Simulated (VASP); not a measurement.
Output of a VASP run:

OSZICAR:
```
       N       E                     dE             d eps       ncg     rms          rms(c)
DAV:   1     0.364940465636E+02    0.36494E+02   -0.61923E+03   920   0.133E+03
DAV:   2    -0.129035667324E+02   -0.49398E+02   -0.46561E+02  1152   0.213E+02
DAV:   3    -0.190775266096E+02   -0.61740E+01   -0.61554E+01  1638   0.617E+01
DAV:   4    -0.194111419607E+02   -0.33362E+00   -0.33334E+00  1422   0.154E+01
DAV:   5    -0.194175260635E+02   -0.63841E-02   -0.63835E-02  1416   0.200E+00    0.406E+00
DAV:   6    -0.173565691817E+02    0.20610E+01   -0.89987E-01  1378   0.782E+00    0.421E+00
DAV:   7    -0.171579159772E+02    0.19865E+00   -0.27704E-01   992   0.608E+00    0.158E+00
DAV:   8    -0.180719899656E+02   -0.91407E+00   -0.45897E-01   996   0.589E+00    0.109E+00
DAV:   9    -0.172984921124E+02    0.77350E+00   -0.19816E-01   934   0.565E+00    0.623E-01
DAV:  10    -0.171342733931E+02    0.16422E+00   -0.14203E-01  1082   0.532E+00    0.177E-01
DAV:  11    -0.171172744136E+02    0.16999E-01   -0.32953E-03  1396   0.797E-01    0.187E-01
DAV:  12    -0.173615928832E+02   -0.24432E+00   -0.93253E-02   928   0.469E+00    0.307E-01
DAV:  13    -0.173506430602E+02    0.10950E-01   -0.18288E-02   930   0.183E+00    0.418E-01
DAV:  14    -0.173327880042E+02    0.17855E-01   -0.43734E-03   948   0.105E+00    0.380E-01
DAV:  15    -0.173358237204E+02   -0.30357E-02   -0.46486E-04  1590   0.232E-01    0.458E-01
DAV:  16    -0.173508467002E+02   -0.15023E-01   -0.78317E-03   928   0.132E+00    0.145E-01
DAV:  17    -0.173537223823E+02   -0.28757E-02   -0.26949E-03  1042   0.771E-01    0.327E-01
DAV:  18    -0.173670415404E+02   -0.13319E-01   -0.39813E-03   928   0.683E-01    0.251E-01
DAV:  19    -0.173690669079E+02   -0.20254E-02   -0.11870E-03  1038   0.512E-01    0.509E-02
DAV:  20    -0.173690911377E+02   -0.24230E-04   -0.19079E-04  1210   0.182E-01    0.154E-02
DAV:  21    -0.173691794208E+02   -0.88283E-04   -0.33658E-05  1006   0.867E-02    0.104E-02
DAV:  22    -0.173691905271E+02   -0.11106E-04   -0.22686E-05   960   0.712E-02    0.170E-02
DAV:  23    -0.173692075785E+02   -0.17051E-04   -0.76569E-06   964   0.449E-02    0.176E-03
DAV:  24    -0.173692106325E+02   -0.30540E-05   -0.20131E-06  1154   0.240E-02    0.447E-03
DAV:  25    -0.173692104379E+02    0.19458E-06   -0.93108E-07  1134   0.136E-02    0.341E-03
DAV:  26    -0.173692107350E+02   -0.29705E-06   -0.15966E-07   996   0.675E-03    0.296E-03
DAV:  27    -0.173692100524E+02    0.68261E-06   -0.80669E-08   962   0.480E-03    0.101E-03
DAV:  28    -0.173692097591E+02    0.29329E-06   -0.35157E-08   512   0.321E-03    0.200E-04
DAV:  29    -0.173692098019E+02   -0.42859E-07   -0.20230E-08   508   0.215E-03
   1 F= -.17369210E+02 E0= -.17369210E+02  d E =-.687741E-18
```

File OUTCAR:
```
------------------------ aborting loop because EDIFF is reached ----------------------------------------
  FORCE on cell =-STRESS in cart. coord.  units (eV):
  Direction    XX          YY          ZZ          XY          YZ          ZX
  --------------------------------------------------------------------------------------
  Total        0.0214818      0.0214818      0.0406327     -0.1299645      0.0000000      0.0000000
  in kB        0.7500157      0.7500157      1.4186488     -4.5375786      0.0000000      0.0000000
  external PRESSURE =       0.9728934 kB  Pullay stress =       0.0000000 kB
  volume of cell :       45.89
      direct lattice vectors                 reciprocal lattice vectors
     0.000000000  2.841583239  2.841583239    -0.175958245  0.175958245  0.175958245
     2.841583239  0.000000000  2.841583239     0.175958245 -0.175958245  0.175958245
     2.841583239  2.841583239  0.000000000     0.175958245  0.175958245 -0.175958245
 POSITION                                       TOTAL-FORCE (eV/Angst)
 -----------------------------------------------------------------------------------
      1.42079      1.42079      1.42079        -0.000000     -0.000000     -0.094336
      4.26237      4.26237      4.16237         0.000000      0.000000      0.304570
      0.00000      0.00000      0.00000        -0.000000     -0.000000     -0.210234
 -----------------------------------------------------------------------------------
    total drift:                               -0.000001     -0.000001      0.016504
  FREE ENERGIE OF THE ION-ELECTRON SYSTEM (eV)
  ---------------------------------------------------
  free  energy   TOTEN  =       -17.3692098019 eV

  energy  without entropy=      -17.3692098019  energy(sigma->0) =      -17.36920980
```
(Selected blocks of OUTCAR.)

**POSCAR**
```
Li2S
1
    0.0000000000     2.8415832394     2.8415832394
    2.8415832394     0.0000000000     2.8415832394
    2.8415832394     2.8415832394    -0.0000000000
Li S
2 1
Direct
  0.2500000000   0.2500000000   0.2500000000
  0.7324041755   0.7324041755   0.7675958245
  0.0000000000   0.0000000000   0.0000000000
```

Reconstruct the remaining input files.

This is not unique; one that fits is the input of the run itself, r2SCAN meta-GGA, plane waves, VASP's PBE PAW potentials (set 64).

**KPOINTS**
```
Automatic mesh
0
Gamma
6 6 6
0 0 0
```

### INCAR
```
ALGO = Normal   # blocked Davidson
LREAL = F   # projection in real space or not
ISIF = 2   # forces and stress, cell fixed
LWAVE = F
NELM = 100   # most electronic steps
SIGMA = 0.05   # width (eV)
PREC = Accurate
ISMEAR = 0   # Gaussian
EDIFF = 1E-7   # SCF stop (eV)
LCHARG = F
METAGGA = R2SCAN
ENCUT = 600   # plane-wave cut-off (eV)
SYSTEM = Li2S
LASPH = T
LMIXTAU = T
```

POTCAR, in this order: Li_sv S (PBE.64 set). Program: vasp_std.

The compound is Li2S in the antifluorite structure. This cell was strained or had an atom moved on purpose.
